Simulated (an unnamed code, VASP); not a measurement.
# Cu in two plane-wave programs, part 2 of 2

Aim: how closely do two programs agree when they are given the same cell, functional and k mesh? Of the first pair: The structure shown is the start of the unnamed-code relaxation below; VASP solves that cell, so the two are compared at the walk's first step.

VASP 6.6.1 and the unnamed code.

So far. Step 4 (Comparison): The forces differ by 7.9 meV/Å r.m.s., which is 9.7 % of the r.m.s. force of 0.082 eV/Å (both taken over all components). Where the cell holds vacuum, a pressure given here is an average over it and none of the material. Step 5 (unnamed code: relaxation, PBEsol): This is the run of step 2 again, met here at its other cell.

### 6. VASP: single point, PBEsol, relaxed atoms in a fixed cell, pair 2

Level of this step: PBEsol; plane waves and PAW (Cu) (VASP).

The same cell, functional, mesh and smearing now go to VASP, with its own data sets.

Contents of INCAR:

```
SYSTEM = Cu
PREC = Accurate
ENCUT = 520
EDIFF = 1E-06
NELM = 120
ISMEAR = -1
SIGMA = 0.05
LREAL = .FALSE.
ALGO = Normal
GGA = PS
NBANDS = 47
LASPH = .TRUE.
LORBIT = 11
LWAVE = .FALSE.
LCHARG = .FALSE.
ISIF = 2
GGA_COMPAT = .FALSE.
KPAR = 2
```

Contents of POSCAR:

```
Cu
1.0
    2.5561910140      0.0000000000      0.0000000000
    1.2780955070      2.2137263550      0.0000000000
    0.0000000000      0.0000000000     26.5227273387
Cu
7
Direct
    0.0000000000      0.0000000000      0.7302308349
    0.6666666667      0.6666666667      0.6546163955
    0.3333333333      0.3333333333      0.5786918030
    0.0000000000      0.0000000000      0.5000000000
    0.6666666667      0.6666666667      0.4213081970
    0.3333333333      0.3333333333      0.3453836045
    0.0000000000      0.0000000000      0.2697691651
```

Contents of KPOINTS:

```
Automatic mesh
0
Gamma
12 12 1
0 0 0
```

PAW data sets: Cu (PBE family, release 64).

The run is started by

```bash
mpirun -np 2 vasp_std
```

Numbers of over 12 decimals in the logs are rounded to 6 here.

What it wrote:

```text
[banner, memory and clock lines left out]
running    2 mpi-ranks, on    1 nodes
[...]
[... a notice as in an earlier step ...]

 LDA part: xc-table for (Slater+PW92), standard interpolation
 POSCAR, INCAR and KPOINTS ok, starting setup
[...]
entering main loop
       N       E                     dE             d eps       ncg     rms          rms(c)
DAV:   1     0.700077565156E+03    0.70008E+03   -0.34091E+04  1794   0.242E+03
DAV:   2     0.528721142527E+02   -0.64721E+03   -0.62909E+03  1786   0.460E+02
DAV:   3    -0.331703990500E+02   -0.86043E+02   -0.80081E+02  1863   0.217E+02
DAV:   4    -0.361603468838E+02   -0.29899E+01   -0.29695E+01  2046   0.554E+01
[...]
DAV:  23    -0.289871598704E+02   -0.12717E-04   -0.20743E-06  1134   0.179E-02    0.320E-03
DAV:  24    -0.289871613533E+02   -0.14829E-05   -0.10438E-06  1089   0.193E-02    0.588E-04
DAV:  25    -0.289871618960E+02   -0.54267E-06   -0.13089E-07  1054   0.684E-03
   1 F= -.28987162E+02 E0= -.28975803E+02  d E =-.227175E-01
```

Hardware: 2 MPI ranks of Intel Xeon Platinum 8259CL at 2.50GHz (Skylake/Cascade Lake), shared host.

Parts of OUTCAR (step 6):

```text
  Total       -2.9585269     -2.9585269     -0.5571703      0.0000000      0.0000000      0.0000000
  in kB      -31.5828035    -31.5828035     -5.9478927      0.0000000      0.0000000      0.0000000
  external PRESSURE =     -23.0378333 kB  Pullay stress =       0.0000000 kB

 POSITION                                       TOTAL-FORCE (eV/Angst)
 -----------------------------------------------------------------------------------
      0.00000      0.00000     19.36771        -0.000000      0.000000      0.052583
      2.55619      1.47582     17.36221        -0.000000      0.000000     -0.003678
      1.27810      0.73791     15.34848        -0.000000     -0.000000     -0.269243
      0.00000      0.00000     13.26136        -0.000000      0.000000     -0.000000
      2.55619      1.47582     11.17424         0.000000      0.000000      0.269243
      1.27810      0.73791      9.16052         0.000000     -0.000000      0.003678
      0.00000      0.00000      7.15501        -0.000000     -0.000000     -0.052583
 -----------------------------------------------------------------------------------
    total drift:                                0.000000     -0.000000      0.000000

  FREE ENERGIE OF THE ION-ELECTRON SYSTEM (eV)
  ---------------------------------------------------
  free  energy   TOTEN  =       -28.9871618960 eV

  energy  without entropy=      -28.9644444128  energy(sigma->0) =      -28.97580315

[... 2 parts as in an earlier step ...]

[... 1 further part left out ...]
[key lines of the parts left out:]
E-fermi :   1.8763
```

### 7. Side by side

What differs besides the data sets and the points named for the pairs above, as far as they apply: the data sets hold 133 valence electrons in the unnamed code (on its PAW soft_1 files) and 77 in VASP. Total energies have different zeros and are not compared.

Forces (eV/Å; atoms numbered as in POSCAR):

| atom | unnamed code x, y, z | VASP x, y, z |
| --- | --- | --- |
| Cu1 | 0.000, 0.000, 0.026 | 0.000, 0.000, 0.053 |
| Cu2 | 0.000, 0.000, -0.004 | 0.000, 0.000, -0.004 |
| Cu3 | 0.000, 0.000, -0.269 | 0.000, 0.000, -0.269 |
| Cu4 | 0.000, 0.000, 0.000 | 0.000, 0.000, 0.000 |
| Cu5 | 0.000, 0.000, 0.269 | 0.000, 0.000, 0.269 |
| Cu6 | 0.000, 0.000, 0.004 | 0.000, 0.000, 0.004 |
| Cu7 | 0.000, 0.000, -0.026 | 0.000, 0.000, -0.053 |

The forces differ by 8.1 meV/Å r.m.s., which is 9.5 % of the r.m.s. force of 0.085 eV/Å (both taken over all components). Where the cell holds vacuum, a pressure given here is an average over it and none of the material.

### 8. The unnamed code: single point, PBEsol, pair 3

A single point takes one fixed geometry, so differences don't come from the geometry; what else differs is listed under the comparison.

The cell is taken from a series of runs on this material, whose earlier steps may have relaxed, scaled, displaced or heated it; both programs get it as it stands.

Contents of input.yaml:

```yaml
crystal:
  lattice:
    - [2.556191014, 0.0, 0.0]
    - [1.278095507, 2.213726355, 0.0]
    - [0.0, 0.0, 26.5227273387]
  atoms:
    - { symbol: Cu, position: [0.0, 0.0, 0.7302308349] }
    - { symbol: Cu, position: [0.6666666667, 0.6666666667, 0.6546163955] }
    - { symbol: Cu, position: [0.3333333333, 0.3333333333, 0.578691803] }
    - { symbol: Cu, position: [0.0, 0.0, 0.5] }
    - { symbol: Cu, position: [0.6666666667, 0.6666666667, 0.421308197] }
    - { symbol: Cu, position: [0.3333333333, 0.3333333333, 0.3453836045] }
    - { symbol: Cu, position: [0.0, 0.0, 0.2697691651] }
kpoints:
  mp_grid: { grid: [18, 18, 1] }
scf:
  occupations: { method: fermi_dirac, width: 0.05 }
  n_extra_bands: 8
hamiltonian:
  xc: pbesol
  pseudopotentials: { kind: paw, paw: { folder: soft_1 }, xc_functional: pbe }
output:
  forces: true
  write_potential: true
  volumetric_format: []
  dos:
    projected: true
    de: 0.05
    e_range: [-30, 12]
    method: { smearing: { sigma: 0.15, scheme: gaussian } }
  eigenstates:
    kpoints:
      - [-0.33333333, 0.33333333, 0.0]
      - [-0.36666667, 0.31666667, 0.0]
      - [-0.4, 0.3, 0.0]
      - [-0.43333333, 0.28333333, 0.0]
      - [-0.46666667, 0.26666667, 0.0]
      - [0.5, 0.25, 0.0]
      - [0.46666667, 0.23333333, 0.0]
      - [0.43333333, 0.21666667, 0.0]
      - [0.4, 0.2, 0.0]
      - [0.36666667, 0.18333333, 0.0]
      - [0.33333333, 0.16666667, 0.0]
      - [0.3, 0.15, 0.0]
      - [0.26666667, 0.13333333, 0.0]
      - [0.23333333, 0.11666667, 0.0]
      - [0.2, 0.1, 0.0]
      - [0.16666667, 0.08333333, 0.0]
      - [0.13333333, 0.06666667, 0.0]
      - [0.1, 0.05, 0.0]
      - [0.06666667, 0.03333333, 0.0]
      - [0.03333333, 0.01666667, 0.0]
      - [0.0, 0.0, 0.0]
      - [0.02777778, 0.0, 0.0]
      - [0.05555556, 0.0, 0.0]
      - [0.08333333, 0.0, 0.0]
      - [0.11111111, 0.0, 0.0]
      - [0.13888889, 0.0, 0.0]
      - [0.16666667, 0.0, 0.0]
      - [0.19444444, 0.0, 0.0]
      - [0.22222222, 0.0, 0.0]
      - [0.25, 0.0, 0.0]
      - [0.27777778, 0.0, 0.0]
      - [0.30555556, 0.0, 0.0]
      - [0.33333333, 0.0, 0.0]
      - [0.36111111, 0.0, 0.0]
      - [0.38888889, 0.0, 0.0]
      - [0.41666667, 0.0, 0.0]
      - [0.44444444, 0.0, 0.0]
      - [0.47222222, 0.0, 0.0]
      - [0.5, 0.0, 0.0]
      - [-0.48333333, 0.03333333, 0.0]
      - [-0.46666667, 0.06666667, 0.0]
      - [-0.45, 0.1, 0.0]
      - [-0.43333333, 0.13333333, 0.0]
      - [-0.41666667, 0.16666667, 0.0]
      - [-0.4, 0.2, 0.0]
      - [-0.38333333, 0.23333333, 0.0]
      - [-0.36666667, 0.26666667, 0.0]
      - [-0.35, 0.3, 0.0]
    e_range: [-8.0, 4.0]
    unfold:
      supercell_matrix: [[1, 0, 0], [0, 1, 0], [0, 0, 1]]
      layers:
        axis: 3
        edges: [0.118956, 0.383345, 0.386423, 0.613577, 0.616654, 0.881044]
```

The run is started by

```bash
dft run input.yaml --threads 4 --pin off --max-ram 11264MiB --backend cpu --events-out ev --progress --plain --runs-dir out
```

What it wrote:

```text
[...]
Crystal: 7 atoms, lattice volume = 150.084 Å³
Basis set: ecut = 420 eV, 2975 PW (Γ), exchange–correlation on 36×36×360 points (8 copies of the dense FFT grid, shifted against one another)
Bands: 75, of which v1, the nominal top of the filled ones, is band 67 counted from 1 (66 counted from 0)
Symmetry: 12 space group operations
[...]
k-points: 37 of 324
[...]
--- Band table (eV; the first three rows and the last of 37) ---
  k-point 0: bands = [... 63 lower, 4.9484, 4.9484, 5.1436, 5.1436, 5.1902, 5.1902, 6.0496, 6.4171, ... 4 higher]
  k-point 1: bands = [... 63 lower, 4.9501, 4.9776, 5.0320, 5.1453, 5.1927, 5.2865, 6.3039, 6.7163, ... 4 higher]
  k-point 2: bands = [... 63 lower, 4.8376, 4.9543, 5.1500, 5.1510, 5.1996, 5.7266, 6.8342, 7.3768, ... 4 higher]
  k-point 36: bands = [... 63 lower, 9.9508, 10.0102, 10.0102, 10.0989, 10.3515, 10.3515, 11.0320, 11.0320, ... 4 higher]
[key lines of the parts left out:]
SCF converged after 12 iterations
Free energy (F): -46120.249840 eV
Fermi energy:    6.740243 eV
```

Run time: 11 s. Hardware: 4 threads of Intel Xeon Platinum 8375C at 2.90GHz (Ice Lake), shared host; peak memory 0.85 GiB.

### 9. VASP: single point, PBEsol, pair 3

The same cell, functional, mesh and smearing now go to VASP, with its own data sets.

INCAR is that of step 6.

POSCAR is that of step 6.

Contents of KPOINTS:

```
Automatic mesh
0
Gamma
18 18 1
0 0 0
```

The run is started by

```bash
mpirun -np 2 vasp_std
```

What it wrote:

```text
[... set-up lines as in an earlier step ...]
 entering main loop
       N       E                     dE             d eps       ncg     rms          rms(c)
DAV:   1     0.702665789388E+03    0.70267E+03   -0.34185E+04  3478   0.243E+03
DAV:   2     0.537842515315E+02   -0.64888E+03   -0.63005E+03  3478   0.460E+02
DAV:   3    -0.331522102060E+02   -0.86936E+02   -0.80742E+02  3611   0.219E+02
DAV:   4    -0.361579254153E+02   -0.30057E+01   -0.29866E+01  3956   0.560E+01
[...]
DAV:  23    -0.289907740795E+02   -0.67337E-05   -0.13856E-06  2126   0.235E-02    0.239E-03
DAV:  24    -0.289907768458E+02   -0.27663E-05   -0.66380E-07  2103   0.241E-02    0.519E-04
DAV:  25    -0.289907773553E+02   -0.50953E-06   -0.18865E-07  2089   0.627E-03
   1 F= -.28990777E+02 E0= -.28979895E+02  d E =-.217650E-01
```

Parts of OUTCAR (step 9):

```text
  Total       -3.0469757     -3.0469757     -0.4027207      0.0000000      0.0000000     -0.0000000
  in kB      -32.5270109    -32.5270109     -4.2991156      0.0000000      0.0000000     -0.0000000
  external PRESSURE =     -23.1177125 kB  Pullay stress =       0.0000000 kB

 POSITION                                       TOTAL-FORCE (eV/Angst)
 -----------------------------------------------------------------------------------
      0.00000      0.00000     19.36771        -0.000000     -0.000000      0.047041
      2.55619      1.47582     17.36221         0.000000      0.000000      0.026012
      1.27810      0.73791     15.34848        -0.000000     -0.000000     -0.271392
      0.00000      0.00000     13.26136        -0.000000      0.000000      0.000000
      2.55619      1.47582     11.17424         0.000000     -0.000000      0.271392
      1.27810      0.73791      9.16052        -0.000000      0.000000     -0.026012
      0.00000      0.00000      7.15501        -0.000000      0.000000     -0.047041
 -----------------------------------------------------------------------------------
    total drift:                               -0.000000     -0.000000      0.000000

  FREE ENERGIE OF THE ION-ELECTRON SYSTEM (eV)
  ---------------------------------------------------
  free  energy   TOTEN  =       -28.9907773553 eV

  energy  without entropy=      -28.9690123166  energy(sigma->0) =      -28.97989484

[... 1 part as in an earlier step ...]

[... 2 further parts left out ...]
[key lines of the parts left out:]
E-fermi :   1.9306
```

### 10. Side by side

What differs besides the data sets and the points named for the pairs above, as far as they apply: the data sets hold 133 valence electrons in the unnamed code (on its PAW soft_1 files) and 77 in VASP. Total energies have different zeros and are not compared.

Forces (eV/Å; atoms numbered as in POSCAR):

| atom | unnamed code x, y, z | VASP x, y, z |
| --- | --- | --- |
| Cu1 | 0.000, 0.000, 0.021 | 0.000, 0.000, 0.047 |
| Cu2 | 0.000, 0.000, 0.025 | 0.000, 0.000, 0.026 |
| Cu3 | 0.000, 0.000, -0.271 | 0.000, 0.000, -0.271 |
| Cu4 | 0.000, 0.000, 0.000 | 0.000, 0.000, 0.000 |
| Cu5 | 0.000, 0.000, 0.271 | 0.000, 0.000, 0.271 |
| Cu6 | 0.000, 0.000, -0.025 | 0.000, 0.000, -0.026 |
| Cu7 | 0.000, 0.000, -0.021 | 0.000, 0.000, -0.047 |

The forces differ by 8.1 meV/Å r.m.s., which is 9.4 % of the r.m.s. force of 0.085 eV/Å (both taken over all components). Where the cell holds vacuum, a pressure given here is an average over it and none of the material.

### 11. Summary of results

```yaml
r_m_s_force_difference_single_point_pbesol_start_cell_pair_1: 7.9 meV/Å
r_m_s_force_difference_single_point_pbesol_relaxed_atoms_in_a_fixed_cell_pair_2: 8.1 meV/Å
r_m_s_force_difference_single_point_pbesol_pair_3: 8.1 meV/Å
```

The r.m.s. force difference is 8.1 meV/Å (single point, PBEsol, relaxed atoms in a fixed cell, pair 2), within the 12 meV/Å picked in this series as the mark of a large difference. The data sets hold unlike numbers of valence electrons (133 in the unnamed code and 77 in VASP), so part of the differences may come from the potentials. Pairs 2 and 3 hold one cell, so they aren't independent. Such differences can come from data sets, numerical settings and the points named under the comparisons, not from the functional's error against experiment.

[Lines on the potential files, build, host, timing and source positions are cut from VASP's logs without a mark.]

[Logs are printed without paths, hosts, clocks, repeated set-up lines and the standing remarks that a program may print on its own settings, such as how far it seeks lower states.]

[Hosts, paths, dates, database ids (printed as entryN), source tags and the programs' standing remarks are cut or masked in the printed files.]

[VASP runs that did not converge can be left out without a line of their own.]
